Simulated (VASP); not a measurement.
VASP runs on HfS2 (space group P-3m1) share one base input (HSE06 screened hybrid, plane waves, VASP's PBE PAW potentials (set 64)) and change the settings named in each case.

POSCAR:
```
HfS2
1
    3.6662300000     0.0000000000     0.0000000000
   -1.8331150000     3.1750480000     0.0000000000
    0.0000000000     0.0000000000     6.0997660000
Hf S
1 2
Direct
  0.0000000000   0.0000000000   0.0000000000
  0.6666670000   0.3333330000   0.7639500000
  0.3333330000   0.6666670000   0.2360500000
```

KPOINTS:
```
Automatic
0
gamma
  7 7 4
```

INCAR:
```
! general
SYSTEM    =  HfS2
PREC      =  Accurate
ENCUT     =  300
LREAL     =  .FALSE.
LASPH     =  .TRUE.
ISYM      =  3

! electronic loop
EDIFF     =  1E-6
NELM      =  100
ALGO      =  Normal
LMAXMIX   =  6

! smearing
ISMEAR    =  0
SIGMA     =  0.01

! functional
GGA       =  PE
LHFCALC   =  .TRUE.
AEXX      =  0.25
HFSCREEN  =  0.2
PRECFOCK  =  Fast

! ions
ISIF      =  2

! output
LWAVE     =  .FALSE.
LCHARG    =  .FALSE.
```

POTCAR, in this order: Hf_pv S (PBE.64 set). Program: vasp_std.

```json
[
 {"change": "base run", "E(σ→0) (eV/atom)": "-9.0030", "pressure (GPa)": "-2.58"},
 {"change": "AEXX removed, HFSCREEN removed, ISYM removed, LHFCALC removed, PRECFOCK removed", "E(σ→0) (eV/atom)": "-7.6332", "pressure (GPa)": "-0.97"},
 {"change": "HFRCUT = -1, HFSCREEN removed", "E(σ→0) (eV/atom)": "-9.6710", "pressure (GPa)": "-2.61"},
 {"change": "KPOINTS 4×4×2 Γ-centred mesh", "E(σ→0) (eV/atom)": "-8.9841", "pressure (GPa)": "-2.29"},
 {"change": "KPOINTS 5×5×3 Γ-centred mesh", "E(σ→0) (eV/atom)": "-8.9973", "pressure (GPa)": "-2.46"},
 {"change": "KPOINTS 6×6×3 Γ-centred mesh", "E(σ→0) (eV/atom)": "-9.0015", "pressure (GPa)": "-2.54"},
 {"change": "ENCUT = 345", "E(σ→0) (eV/atom)": "-9.0047", "pressure (GPa)": "-2.35"},
 {"change": "ENCUT = 210", "E(σ→0) (eV/atom)": "?", "pressure (GPa)": "?"},
 {"change": "KPOINTS 5×5×3 Γ-centred mesh", "E(σ→0) (eV/atom)": "-8.9973", "pressure (GPa)": "-2.46"},
 {"change": "EDIFF = 1E-10", "E(σ→0) (eV/atom)": "-9.0030", "pressure (GPa)": "-2.58"}
]
```

### Question
What belongs in the gaps?

### Answer

- ENCUT = 210, E(σ→0) (eV/atom): -8.9789
- ENCUT = 210, pressure (GPa): -6.07

Energies of different potentials or functionals have different zeros.  Unless said otherwise, spin-orbit coupling is left out, though it shifts the bands of the heavy elements here.

The structure comes from a computed database's HfS2 entry; how it stands against other phases isn't given here. The cell was not relaxed at this level, its lattice was scaled by up to 2.5 %.
